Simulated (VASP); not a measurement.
Level of theory: rev-vdW-DF2, VASP's PBE PAW potentials (set 64) (plane waves; VASP 6.6.1).

Input for VASP

**INCAR**
```
ENCUT=520   ! plane-wave cut-off (eV)
SYSTEM=TaC
PREC=Accurate
SIGMA=0.1   ! width (eV)
PARAM2=0.7114
ISIF=2
LUSE_VDW=.True.
ALGO=Normal   ! blocked Davidson
LREAL=.False.   ! projection in real space or not
LASPH=.True.   ! aspherical one-centre terms
AGGAC=0.0
EDIFF=1E-7
LCHARG=.False.
ZAB_VDW=-1.8867
NELM=100
GGA=MK
PARAM1=0.1234568
ISMEAR=1
LWAVE=.False.
LMAXMIX=6   ! l cut-off of mixed one-centre charges
```

**KPOINTS**
```
Automatic
0
Gamma
  14 14 14
0 0 0
```

File POSCAR:
```
TaC
1
    0.0000000000     2.2328670920     2.2328670920
    2.2328670920     0.0000000000     2.2328670920
    2.2328670920     2.2328670920     0.0000000000
Ta C
1 1
Direct
  0.0000000000   0.0000000000   0.0000000000
  0.5000000000   0.5000000000   0.5000000000
```

POTCAR, in this order: Ta_pv C (PBE.64 set). Program: vasp_std.

What VASP printed:

File OUTCAR:
```
 ion  position               nearest neighbor table
   1  0.000  0.000  0.000-   2 2.23   2 2.23   2 2.23   2 2.23   2 2.23   2 2.23
   2  0.500  0.500  0.500-   1 2.23   1 2.23   1 2.23   1 2.23   1 2.23   1 2.23
  LATTYP: Found a face centered cubic cell.
 ALAT       =     4.4657341840
 Subroutine PRICEL returns:
 Original cell was already a primitive cell.
 Subroutine GETGRP returns: Found 48 space group operations
The static configuration has the point symmetry O_h .
The dynamic configuration has the point symmetry O_h .
 Subroutine INISYM returns: Found 48 space group operations
 Subroutine IBZKPT returns following result:
 Found    104 irreducible k-points:

 Following reciprocal coordinates:
            Coordinates               Weight
  0.000000  0.000000  0.000000      1.000000
  0.071429  0.000000  0.000000      8.000000
  0.142857  0.000000  0.000000      8.000000
  0.214286  0.000000  0.000000      8.000000
  0.285714  0.000000  0.000000      8.000000
  0.357143  0.000000  0.000000      8.000000
  0.428571  0.000000  0.000000      8.000000
  0.500000  0.000000  0.000000      4.000000
  0.071429  0.071429  0.000000      6.000000
...
```

File OSZICAR:
```
       N       E                     dE             d eps       ncg     rms          rms(c)
DAV:   1     0.790273669709E+02    0.79027E+02   -0.83271E+03  2296   0.133E+03
DAV:   2    -0.191854919344E+02   -0.98213E+02   -0.94573E+02  2627   0.316E+02
DAV:   3    -0.226290518238E+02   -0.34436E+01   -0.32982E+01  2982   0.511E+01
DAV:   4    -0.226850666710E+02   -0.56015E-01   -0.55760E-01  2633   0.581E+00
DAV:   5    -0.226859651014E+02   -0.89843E-03   -0.89604E-03  2928   0.616E-01    0.247E+01
DAV:   6    -0.192563558459E+02    0.34296E+01   -0.16891E+01  2497   0.322E+01    0.938E+00
DAV:   7    -0.191946752618E+02    0.61681E-01   -0.36573E-01  2567   0.534E+00    0.584E+00
DAV:   8    -0.191713330058E+02    0.23342E-01   -0.71202E-02  2473   0.255E+00    0.440E-01
DAV:   9    -0.191699867380E+02    0.13463E-02   -0.12405E-02  2616   0.711E-01    0.213E-01
DAV:  10    -0.191697177076E+02    0.26903E-03   -0.20370E-03  2562   0.404E-01    0.315E-02
DAV:  11    -0.191697017359E+02    0.15972E-04   -0.73197E-05  2689   0.910E-02    0.182E-02
DAV:  12    -0.191696996095E+02    0.21264E-05   -0.11963E-05  2709   0.358E-02    0.847E-03
DAV:  13    -0.191696993697E+02    0.23980E-06   -0.40683E-07  2498   0.813E-03    0.121E-03
DAV:  14    -0.191696993901E+02   -0.20445E-07   -0.35501E-08  1261   0.162E-03
   1 F= -.19169699E+02 E0= -.19169565E+02  d E =-.402579E-03
```

**OUTCAR**
```
------------------------ aborting loop because EDIFF is reached ----------------------------------------
  FORCE on cell =-STRESS in cart. coord.  units (eV):
  Direction    XX          YY          ZZ          XY          YZ          ZX
  --------------------------------------------------------------------------------------
  Total        0.0081759      0.0081759      0.0081759     -0.0000000     -0.0000000     -0.0000000
  in kB        0.5883369      0.5883369      0.5883369     -0.0000000     -0.0000000     -0.0000000
  external PRESSURE =       0.5883369 kB  Pullay stress =       0.0000000 kB
  volume of cell :       22.26
      direct lattice vectors                 reciprocal lattice vectors
     0.000000000  2.232867092  2.232867092    -0.223927345  0.223927345  0.223927345
     2.232867092  0.000000000  2.232867092     0.223927345 -0.223927345  0.223927345
     2.232867092  2.232867092  0.000000000     0.223927345  0.223927345 -0.223927345
  FREE ENERGIE OF THE ION-ELECTRON SYSTEM (eV)
  ---------------------------------------------------
  free  energy   TOTEN  =       -19.1696993901 eV

  energy  without entropy=      -19.1692968114  energy(sigma->0) =      -19.16956520
```
(Selected blocks of OUTCAR.)

The compound is TaC in the rock salt structure. It was relaxed first. The electron count is odd and the run is not spin-polarised, which forces a metal.
